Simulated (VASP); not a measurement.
```
V
1.0
   -1.54530     1.54530     1.54530
    1.54530    -1.54530     1.54530
    1.54530     1.54530    -1.54530
V
1
Direct
  0.00000   0.00000   0.00000
```

The base run (VASP): PBE GGA, plane waves, VASP's PBE PAW potentials (set 64). Settings: 400 eV cut-off, 15×15×15 Γ-centred mesh, first-order Methfessel-Paxton smearing of 0.10 eV, potentials V_sv, electronic convergence to 1e-6 eV, at most 100 electronic steps (a run that reaches this limit stops unconverged).

One setting is varied; ΔE counts from the base run. The base run took about 5 core-seconds. The timings are rough (shared machines, no repeats); factors under 2 mean little.

| setting | cost over the base run | electronic steps | ΔE (meV/atom) |
|---|---|---|---|
| AMIX = 1.0, BMIX = 1.0, IMIX = 4 | within a factor of 2 | 12 | 0.0 |
| base run | reference | 11 | 0.0 |
| AMIX = 0.1, BMIX = 3.0, IMIX = 4 | within a factor of 2 | 13 | 0.0 |
| AMIX = 1.0, BMIX = 3.0, IMIX = 1 | about 2 times | 24 | 0.0 |
| AMIX = 0.2, BMIX = 3.0, IMIX = 1 | about 2 times | 35 | 0.0 |
| AMIX = 0.05, BMIX = 3.0, IMIX = 1 | ___ | ___ | 0.0 |

Complete the blanks.

- AMIX = 0.05, BMIX = 3.0, IMIX = 1, cost over the base run: about 7 times
- AMIX = 0.05, BMIX = 3.0, IMIX = 1, electronic steps: 100, the limit set (NELM = 100). The run was cut off there, so neither its steps nor its cost are those of full convergence

Left out are runs that failed, have no time on record or changed the cell.

The compound is V in the bcc structure. The cell was not relaxed at this level.
